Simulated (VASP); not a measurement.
The system is ZnP.

```
CELL_PARAMETERS angstrom
3.41939 0.00000 0.00000
0.00000 3.41939 0.00000
0.00000 0.00000 3.41939
ATOMIC_POSITIONS crystal
Zn 0.00000 0.00000 0.00000
P 0.50000 0.50000 0.50000
```

The cell was built by a generator and needn't be a form met in nature.

Base run:

```yaml
Program: VASP 6.6.1
Functional: revPBE
Potentials_or_basis: VASP PAW PBE potentials, release 64 (Zn, P)
Cutoff: 520 eV
k_mesh: 8 × 8 × 8
Occupations: fermi-dirac, width 0.05 eV
Spin: no spin polarisation
```

Its results: pressure -10.7 GPa.

Question: The run is repeated on the same cell with these changes: functional from revPBE to SCAN. What comes out?

Answer: Pressure -13.9 GPa.

Caveats: the PAW data sets were made with another functional, which shifts forces and pressure a little.

Cost: of two timed runs behind this (inputs of 2 atoms), the shorter needed 25 s of wall time and the longer 1.8 min, on one MPI rank of Intel Xeon Platinum 8488C (Sapphire Rapids). The hosts were shared with other jobs, which can slow a run.
